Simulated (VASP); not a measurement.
# From one sheet to two: 1T-CdCl2 monolayer

Aim: relax 1T-CdCl2 monolayer, place its levels against the vacuum, then find how two sheets stack and bind.

Method: PBE with D3(BJ); plane waves and PAW (Cd, Cl), in the first sound run; inputs show where later runs differ, in VASP 6.6.1.

This is a report of a sequence of runs, with most program output left out.

## (1) The structure

The cell holds 3 atoms: 1 Cd and 2 Cl. Cell: a = 3.900 Å, b = 3.900 Å, c = 22.000 Å, α = 90.0°, β = 90.0°, γ = 120.0°. Vacuum lies along c.

## (2) Relaxing the monolayer

The sheet's cell relaxes in its plane with the atoms, while the vacuum is kept.

Contents of INCAR:

```
SYSTEM = CdCl2
PREC = Normal
ENCUT = 360
EDIFF = 1E-06
NELM = 120
ISMEAR = 0
SIGMA = 0.03
LREAL = .FALSE.
ALGO = Normal
GGA = PE
IVDW = 12
NBANDS = 19
LORBIT = 11
LWAVE = .FALSE.
LCHARG = .FALSE.
KPAR = 4
IBRION = 2
NSW = 50
ISIF = 3
EDIFFG = -0.015
POTIM = 0.4
IDIPOL = 3
LDIPOL = .TRUE.
DIPOL = 0.5 0.5 0.5
LATTICE_CONSTRAINTS = .TRUE. .TRUE. .FALSE.
```

Contents of POSCAR:

```
CdCl2
1.0
    3.9000000000      0.0000000000      0.0000000000
   -1.9500000000      3.3774990748      0.0000000000
    0.0000000000      0.0000000000     22.0000000000
Cd Cl
1 2
Direct
    0.0000000000      0.0000000000      0.5000000000
    0.3333333333      0.6666666667      0.4318181818
    0.6666666667      0.3333333333      0.5681818182
```

Contents of KPOINTS:

```
Automatic mesh
0
Gamma
9 9 1
0 0 0
```

Potentials, in the order of the species: Cd and Cl (PBE family, release 64).

On the command line:

```console
mpirun -np 4 vasp_std
```

Run time: 50 s. Hardware: 4 MPI ranks of Intel Xeon Platinum 8259CL at 2.50GHz (Skylake/Cascade Lake), shared host; peak memory 0.84 GiB; 3 min of CPU time.

The gap is read on the k-mesh alone, so it is an upper bound where the band edges lie off the mesh. The run keeps the 12 symmetry operations of its start, so it cannot find a distortion of lower symmetry.

Step by step:

```tsv
step	energy less that of the first step (eV)	largest force (eV/Å)	pressure (GPa)	volume (Å³)
1	0.0000	0.3459	-0.66	289.79
2	-0.0290	0.1181	-0.20	281.04
3	-0.0309	0.0400	-0.05	278.36
4	-0.0309	0.0337	-0.04	278.14
5	-0.0310	0.0290	-0.03	278.35
6	-0.0313	0.0159	-0.03	278.99
7	-0.0315	0.0101	-0.02	280.27
```

```tsv
cell as run	before	after	change
a (Å)	3.900	3.835	-1.7 %
b (Å)	3.900	3.835	-1.7 %
```

The atoms that moved most (Å, along periodic axes as changes of fractional coordinates times the final cell, across vacuum about the mean position):

```tsv
atom	dx	dy	dz	length
Cl2	0.000	0.000	0.033	0.033
Cl3	0.000	0.000	-0.033	0.033
```

The relaxed structure:

```xyz
3
Lattice="3.8354 0.0000 0.0000 -1.9177 3.3216 0.0000 0.0000 0.0000 22.0000" Properties=species:S:1:pos:R:3
Cd    0.0000    0.0000   11.0000
Cl    0.0000    2.2144    9.5328
Cl    1.9177    1.1072   12.4672
```

This step gave:

- electronic cycles: 63
- electrons: 26
- free energy (TOTEN): -8.208 eV
- Fermi energy: -5.785 eV
- metallic: no
- dipole moment: 0, 0, 0 e·Å
- gap on the k-mesh: 3.953 eV
- least direct gap on the k-mesh: 3.953 eV

The run ended after 7 ionic steps, 0.031 eV below its first step, once forces and stress met EDIFFG = -0.015.

## (3) A second relaxation

The plane waves were chosen for the start cell, so the relaxation is repeated from its end.

Edit INCAR of step 2 so:

```diff
@@ -17,3 +17,3 @@
 IBRION = 2
-NSW = 50
+NSW = 30
 ISIF = 3
```

Contents of POSCAR:

```
CdCl2
1.0
    3.8354012550      0.0000000000      0.0000000000
   -1.9177006275      3.3215549206      0.0000000000
    0.0000000000      0.0000000000     22.0000000000
Cd Cl
1 2
Direct
    0.0000000000      0.0000000000      0.5000000000
    0.3333333333      0.6666666667      0.4333089225
    0.6666666667      0.3333333333      0.5666910775
```

KPOINTS is that of step 2.

On the command line:

```console
mpirun -np 4 vasp_std
```

Elapsed: 16 s, on 4 MPI ranks; peak memory 0.82 GiB; 56 s of CPU time.

Little changed from the start: no atom moved by 0.005 Å and no cell edge by 0.1 %.

Numbers from this step:

```
electronic cycles              : 21
free energy (TOTEN)            : -8.203 eV
gap on the k-mesh              : 3.952 eV
least direct gap on the k-mesh : 3.952 eV
```

The start already met the threshold, so nothing moved.

## (4) Potential and states of the slab

A static run writes the electrostatic potential without exchange and correlation (LVHAR), which is flat in the vacuum and gives the level to count from. The dipole correction cancels the field that unlike faces would set up across the vacuum.

Contents of INCAR:

```
SYSTEM = CdCl2
PREC = Normal
ENCUT = 360
EDIFF = 1E-06
NELM = 120
ISMEAR = 0
SIGMA = 0.03
LREAL = .FALSE.
ALGO = Fast
GGA = PE
IVDW = 12
NBANDS = 19
LORBIT = 11
LWAVE = .FALSE.
LCHARG = .TRUE.
IDIPOL = 3
LDIPOL = .TRUE.
DIPOL = 0.5 0.5 0.5
LVHAR = .TRUE.
LVACPOTAV = .TRUE.
NEDOS = 1500
LELF = .TRUE.
```

POSCAR is that of step 3.

KPOINTS is that of step 3.

Contents of KPOINTS_OPT:

```
Line mode
14
Line-mode
Reciprocal
  0.00000000   0.00000000   0.00000000 GAMMA
  0.50000000   0.00000000   0.00000000 M

  0.50000000   0.00000000   0.00000000 M
  0.33333333   0.33333333   0.00000000 K

  0.33333333   0.33333333   0.00000000 K
  0.00000000   0.00000000   0.00000000 GAMMA
```

On the command line:

```console
mpirun -np 4 vasp_std
```

It took 40 s on 4 MPI ranks; peak memory 0.63 GiB; 2.3 min of CPU time.

Numbers from this step:

```yaml
fermi_energy: -5.822 eV
least_gap_on_mesh_and_path: 3.952 eV
least_direct_gap_on_mesh_and_path: 3.952 eV
vacuum_levels: 2.013, 2.013 eV
ionisation_potentials_of_the_upper_and_lower_face: 7.973, 7.973 eV
electron_affinities_of_the_upper_and_lower_face: 4.021, 4.021 eV
```

Electronic bands along the path, in eV, zero at the valence-band top; v1 is the highest filled band, c1 the lowest empty one:

```tsv
point	v4	v3	v2	v1	c1	c2	c3	c4
Γ	-0.53	-0.53	0.00	0.00	3.95	6.28	7.70	7.72
0.54 of the way	-0.99	-0.98	-0.39	-0.06	4.94	7.18	8.36	8.60
M	-1.34	-1.26	-0.20	-0.08	4.79	7.07	9.34	9.42
0.46 of the way	-1.62	-1.32	-0.29	-0.20	5.06	7.61	9.10	9.63
K	-1.98	-1.70	-0.32	-0.32	5.32	8.48	8.48	9.83
0.54 of the way	-1.37	-0.73	-0.29	-0.27	5.01	7.77	7.85	8.63
Γ	-0.53	-0.53	0.00	0.00	3.95	6.28	7.70	7.72
```

Of the projections kept (Cd, Cl), the largest for each band there; the rest of the weight can lie on other orbitals:

```tsv
point	v4	v3	v2	v1	c1	c2	c3	c4
Γ	Cl 0.97	Cl 0.97	Cl 0.88	Cl 0.88	Cl 0.52	Cd 0.62	Cl 0.69	Cl 0.59
M	Cl 0.94	Cl 0.95	Cl 0.89	Cl 0.88	Cd 0.64	Cd 0.53	Cd 0.78	Cd 0.75
K	Cl 0.85	Cl 0.92	Cl 0.90	Cl 0.90	Cd 0.58	Cd 0.50	Cd 0.50	Cl 0.51
Γ	Cl 0.97	Cl 0.97	Cl 0.88	Cl 0.88	Cl 0.52	Cd 0.62	Cl 0.69	Cl 0.59
```

Zero at the Fermi level. Planar average of the electrostatic potential against height:

```tsv
height (Å)	planar average of the electrostatic potential (eV)
0	7.83
1	7.84
2	7.83
3	7.83
4	7.83
5	7.83
6	7.83
7	7.83
8	7.63
9	1.19
10	-2.89
11	-0.417
12	-2.89
13	1.19
14	7.63
15	7.83
16	7.83
17	7.83
18	7.83
19	7.83
20	7.83
21	7.84
```

Density of states in the PAW spheres, an atom over height of the layer and energy from the Fermi level.

Ten even steps from '_' (0.00 states/eV) to '@' (2.83 states/eV), each cell a mean:
```
______
______
..__..
@@::@@
**..**
--__--
::__::
++__++
==__==
::__::
::__::
::__::
______
..__..
::::::
......
______
______
______
______
______
______
```
Columns: height of the layer (Å) from 9.5 to 12.5; rows upwards: energy from the Fermi level (eV) from -4.9 to 0.5.

Valence density in the ca plane at fractional y = 0.000, with atoms of Cd within 0.2 Å of it. It is the smooth field of the valence electrons, not physical close to the nuclei.

Ten steps, logarithmic in the rise over the least value, from '0' (0.00 × 1e0 e/Å³) to '9' (8.90 × 1e0 e/Å³), each cell a mean:
```
00000000000000000000136898631000000000000000
00000000000000000000124676421000000000000000
00000000000000000011222333222110000000000000
00000000000000000012222111222210000000000000
00000000000000000122332111233221000000000000
00000000000000000112322111223210000000000000
00000000000000000012222222222210000000000000
00000000000000000001123454321100000000000000
00000000000000000000125787521000000000000000
00000000000000000000136999631000000000000000
```
Columns run along c (16.0 Å, from fractional 0.10 to 0.83 of the cell), rows up along a (3.8 Å). Atoms in or near the plane, at fractional coordinates: Cd at (0.50, 0.00).

ELF in the ca plane at fractional y = 0.000, with atoms of Cd within 0.2 Å of it. It is the smooth field of the valence electrons, not physical close to the nuclei.

Ten even steps from '0' (0.00) to '9' (0.76), each cell a mean:
```
00000000000000000000122000221000000010000000
00000000000000100011112222211110000000000000
00000000000000001245431222134542110000000000
00000000000000312578873111378875200000000000
00000000000001013689996201599986411100000000
00000000000000013589985111489986313000000000
00000000000000012367652111246753100000000000
00000000000000000122212222212221000000000000
00000000000020000000113101311000001000000000
00000000000000000000122000221000000000000000
```
Columns run along c (16.0 Å, from fractional 0.10 to 0.83 of the cell), rows up along a (3.8 Å). Atoms in or near the plane, at fractional coordinates: Cd at (0.50, 0.00).

The map of layer states is cut here 0.5 eV above the Fermi level, so it leaves out the states above that, and it starts at -5 eV, leaving out a taller peak below that would set the scale.

The vacuum level lies 7.97 eV above the highest filled level at the upper face; both faces agree, as the slab has next to no dipole.

The program found no field-free point at its default tolerance, but its printed level agrees with the flat part of the planar average.

## (5) The slab in a field, field -0.1

A field across the slab, with the atoms held, gives the electronic response: the dipole changes linearly with the field, and the energy has a linear term from the slab's own dipole and a quadratic one from its polarisability.

Edit INCAR of step 4 so:

```diff
@@ -14,3 +14,4 @@
 LWAVE = .FALSE.
-LCHARG = .TRUE.
+LCHARG = .FALSE.
+KPAR = 4
 IDIPOL = 3
@@ -18,5 +19,2 @@
 DIPOL = 0.5 0.5 0.5
-LVHAR = .TRUE.
-LVACPOTAV = .TRUE.
-NEDOS = 1500
-LELF = .TRUE.
+EFIELD = -0.1
```

POSCAR is that of step 4.

KPOINTS is that of step 4.

On the command line:

```console
mpirun -np 4 vasp_std
```

Wall time 17 s (4 MPI ranks); peak memory 0.78 GiB.

Numbers from this step:

```
electronic cycles              : 19
free energy (TOTEN)            : -8.204 eV
Fermi energy                   : -5.829 eV
dipole moment                  : 0, 0, -0.02823 e·Å
gap on the k-mesh              : 3.950 eV
least direct gap on the k-mesh : 3.950 eV
```

Force by atom:

```tsv
atom	x (eV/Å)	y (eV/Å)	z (eV/Å)	size
Cd1	0.0000	0.0000	0.0517	0.0517
Cl2	0.0000	0.0000	-0.0368	0.0368
Cl3	0.0000	0.0000	-0.0150	0.0150
```

VASP counts the dipole in electrons times Å, so a positive number points the physical dipole along −c. A positive EFIELD is likewise a physical field along −c.

Energy at zero smearing: -8.20439 eV.

## (6) The slab in a field, field 0.1

Edit INCAR of step 5 so:

```diff
@@ -19,2 +19,2 @@
 DIPOL = 0.5 0.5 0.5
-EFIELD = -0.1
+EFIELD = 0.1
```

POSCAR is that of step 5.

KPOINTS is that of step 5.

On the command line:

```console
mpirun -np 4 vasp_std
```

The job ended after 17 s (4 MPI ranks; peak memory 0.79 GiB; 58 s of CPU time).

Numbers from this step:

| Quantity | Value |
| --- | --- |
| dipole moment | 0, 0, 0.02823 e·Å |

Energy at zero smearing: -8.20439 eV.

## (7) With spin-orbit coupling

This step: PBE with D3(BJ), spin-orbit coupling; plane waves and PAW (Cd, Cl) (VASP 6.6.1).

For heavy elements spin-orbit coupling shifts the highest filled levels.

Edit INCAR of step 6 so:

```diff
@@ -11,4 +11,8 @@
 IVDW = 12
-NBANDS = 19
-LORBIT = 11
+LNONCOLLINEAR = .TRUE.
+MAGMOM = 0 0 0 0 0 0 0 0 0
+NBANDS = 38
+GGA_COMPAT = .FALSE.
+LASPH = .TRUE.
+LSORBIT = .TRUE.
 LWAVE = .FALSE.
@@ -19,2 +23 @@
 DIPOL = 0.5 0.5 0.5
-EFIELD = 0.1
```

POSCAR is that of step 6.

KPOINTS is that of step 6.

KPOINTS_OPT is that of step 4.

On the command line:

```console
mpirun -np 4 vasp_ncl
```

The job ended after 3.1 min (4 MPI ranks; peak memory 1.9 GiB; 11 min of CPU time).

LASPH is switched on together with spin-orbit coupling, so the change from the scalar run holds both.

Numbers from this step:

```yaml
electronic_cycles: 23
free_energy_toten: -8.232 eV
fermi_energy: -5.778 eV
least_gap_on_mesh_and_path: 3.928 eV
least_direct_gap_on_mesh_and_path: 3.928 eV
dipole_moment: 0, 0, 0 e·Å
```

On-site spin-orbit energy by atom:

```tsv
atom	on-site spin-orbit energy (eV)
Cd1	-0.0502
Cl2	-0.0034
Cl3	-0.0034
```

The electronic bands at the labelled points (eV, zero at the valence-band top; v1 is the highest filled band, c1 the lowest empty one):

```tsv
point	v4	v3	v2	v1	c1	c2	c3	c4
Γ	-0.05	-0.05	0.00	0.00	3.93	3.93	6.25	6.25
0.54 of the way	-0.42	-0.42	-0.08	-0.08	4.92	4.92	7.14	7.14
M	-0.23	-0.23	-0.10	-0.10	4.76	4.76	7.03	7.03
0.46 of the way	-0.32	-0.32	-0.22	-0.22	5.03	5.03	7.57	7.57
K	-0.35	-0.35	-0.33	-0.33	5.29	5.29	8.37	8.37
0.54 of the way	-0.33	-0.33	-0.29	-0.29	4.99	4.99	7.70	7.70
Γ	-0.05	-0.05	0.00	0.00	3.93	3.93	6.25	6.25
```

## (8) A rigid stacking

This step: PBE with D3(BJ); plane waves and PAW (Cd, Cl) (VASP 6.6.1).

System of this step: bilayer of 1T-CdCl2 monolayer. The cell holds 6 atoms: 2 Cd and 4 Cl. Cell: a = 3.835 Å, b = 3.835 Å, c = 25.969 Å, α = 90.0°, β = 90.0°, γ = 120.0°. upper sheet same orientation, shifted by (0.00, 0.00). Vacuum lies along c.

Two rigid sheets are set at a typed distance in several high-symmetry stackings, to find where to start. The upper sheet is shifted or turned in the plane and never flipped over.

Contents of INCAR:

```
SYSTEM = CdCl2
PREC = Normal
ENCUT = 360
EDIFF = 1E-05
NELM = 120
ISMEAR = 0
SIGMA = 0.03
LREAL = .FALSE.
ALGO = Fast
GGA = PE
IVDW = 12
NBANDS = 32
LORBIT = 11
LWAVE = .FALSE.
LCHARG = .FALSE.
KPAR = 4
IDIPOL = 3
LDIPOL = .TRUE.
DIPOL = 0.5 0.5 0.5
```

Contents of POSCAR:

```
CdCl2
1.0
    3.8354012550      0.0000000000      0.0000000000
   -1.9177006275      3.3215549206      0.0000000000
    0.0000000000      0.0000000000     25.9688148200
Cd Cl
2 4
Direct
    0.0000000000      0.0000000000      0.3838143500
    0.0000000000      0.0000000000      0.6161856500
    0.3333333300      0.6666666700      0.3273156700
    0.6666666700      0.3333333300      0.4403130300
    0.3333333300      0.6666666700      0.5596869700
    0.6666666700      0.3333333300      0.6726843300
```

KPOINTS is that of step 7.

On the command line:

```console
mpirun -np 4 vasp_std
```

It took 25 s on 4 MPI ranks; peak memory 0.93 GiB; 89 s of CPU time.

Numbers from this step:

```
electronic cycles              : 17
electrons                      : 52
free energy (TOTEN)            : -16.55 eV
Fermi energy                   : -4.385 eV
gap on the k-mesh              : 3.752 eV
least direct gap on the k-mesh : 3.752 eV
```

Energy at zero smearing: -16.54899 eV.

## (9) A rigid stacking

INCAR is that of step 8.

Contents of POSCAR:

```
CdCl2
1.0
    3.8354012550      0.0000000000      0.0000000000
   -1.9177006275      3.3215549206      0.0000000000
    0.0000000000      0.0000000000     25.9688148200
Cd Cl
2 4
Direct
    0.0000000000      0.0000000000      0.3838143500
    0.3333333300      0.6666666700      0.6161856500
    0.3333333300      0.6666666700      0.3273156700
    0.6666666700      0.3333333300      0.4403130300
    0.6666666700      0.3333333300      0.5596869700
    0.0000000000      1.0000000000      0.6726843300
```

KPOINTS is that of step 8.

On the command line:

```console
mpirun -np 4 vasp_std
```

Wall time 27 s (4 MPI ranks); peak memory 0.91 GiB.

Energy at zero smearing: -16.43305 eV.

## (10) A rigid stacking

INCAR is that of step 9.

Contents of POSCAR:

```
CdCl2
1.0
    3.8354012550      0.0000000000      0.0000000000
   -1.9177006275      3.3215549206      0.0000000000
    0.0000000000      0.0000000000     25.9688148200
Cd Cl
2 4
Direct
    0.0000000000      0.0000000000      0.3838143500
    0.6666666700      0.3333333300      0.6161856500
    0.3333333300      0.6666666700      0.3273156700
    0.6666666700      0.3333333300      0.4403130300
    1.0000000000      0.0000000000      0.5596869700
    0.3333333300      0.6666666700      0.6726843300
```

KPOINTS is that of step 9.

On the command line:

```console
mpirun -np 4 vasp_std
```

The job ended after 28 s (4 MPI ranks; peak memory 0.92 GiB; 95 s of CPU time).

Energy at zero smearing: -16.54956 eV.

## (11) A rigid stacking

INCAR is that of step 10.

Contents of POSCAR:

```
CdCl2
1.0
    3.8354012550      0.0000000000      0.0000000000
   -1.9177006275      3.3215549206      0.0000000000
    0.0000000000      0.0000000000     25.9688148200
Cd Cl
2 4
Direct
    0.0000000000      0.0000000000      0.3838143500
    0.0000000000      0.0000000000      0.6161856500
    0.3333333300      0.6666666700      0.3273156700
    0.6666666700      0.3333333300      0.4403130300
    0.6666666700      0.3333333300      0.5596869700
    0.3333333300      0.6666666700      0.6726843300
```

KPOINTS is that of step 10.

On the command line:

```console
mpirun -np 4 vasp_std
```

Run time: 23 s. Hardware: 4 MPI ranks; peak memory 0.92 GiB; 77 s of CPU time.

Energy at zero smearing: -16.43230 eV.

## (12) A rigid stacking

INCAR is that of step 11.

Contents of POSCAR:

```
CdCl2
1.0
    3.8354012550      0.0000000000      0.0000000000
   -1.9177006275      3.3215549206      0.0000000000
    0.0000000000      0.0000000000     25.9688148200
Cd Cl
2 4
Direct
    0.0000000000      0.0000000000      0.3838143500
    0.3333333300      0.6666666700      0.6161856500
    0.3333333300      0.6666666700      0.3273156700
    0.6666666700      0.3333333300      0.4403130300
    0.0000000000      1.0000000000      0.5596869700
    0.6666666700      0.3333333300      0.6726843300
```

KPOINTS is that of step 11.

On the command line:

```console
mpirun -np 4 vasp_std
```

The job ended after 21 s (4 MPI ranks; peak memory 0.91 GiB; 71 s of CPU time).

Energy at zero smearing: -16.54953 eV.

## (13) Relaxing the bilayer

The lowest stacking relaxes at the monolayer's lattice.

Edit INCAR of step 12 so:

```diff
@@ -3,3 +3,3 @@
 ENCUT = 360
-EDIFF = 1E-05
+EDIFF = 1E-06
 NELM = 120
@@ -16,2 +16,8 @@
 KPAR = 4
+IBRION = 2
+NSW = 50
+ISIF = 2
+EDIFFG = -0.015
+POTIM = 0.4
+MAXMIX = 40
 IDIPOL = 3
```

Contents of POSCAR:

```
CdCl2
1.0
    3.8354012550      0.0000000000      0.0000000000
   -1.9177006275      3.3215549206      0.0000000000
    0.0000000000      0.0000000000     25.9688148200
Cd Cl
2 4
Direct
    0.0000000000      0.0000000000      0.3838143500
    0.6666666700      0.3333333300      0.6161856500
    0.3333333300      0.6666666700      0.3273156700
    0.6666666700      0.3333333300      0.4403130300
    1.0000000000      0.0000000000      0.5596869700
    0.3333333300      0.6666666700      0.6726843300
```

KPOINTS is that of step 12.

On the command line:

```console
mpirun -np 4 vasp_std
```

The job ended after 40 s (4 MPI ranks; peak memory 0.97 GiB; 2.3 min of CPU time).

Hardly anything moved in the relaxation; the energy changed by under 0.2 meV an atom.

This step gave:

```
electronic cycles : 29
Fermi energy      : -4.391 eV
dipole moment     : 0, 0, 0 e·Å
```

The run ended after 3 ionic steps, 0.000 eV below its first step, once the forces on the free atoms met EDIFFG = -0.015.

(Continued in part 2 of 2.)

[Lines on the potential files, build, host, timing and source positions are cut from VASP's logs without a mark.]

[Logs are printed without paths, hosts, clocks, repeated set-up lines and the standing remarks that a program may print on its own settings, such as how far it seeks lower states.]

[Hosts, paths, dates, database ids (printed as entryN), source tags and the programs' standing remarks are cut or masked in the printed files.]

[Runs that stopped without an error message from VASP are left out.]

[In band tables of VASP the shares of atoms and orbitals are scaled to a sum of 1 inside the atoms' spheres.]
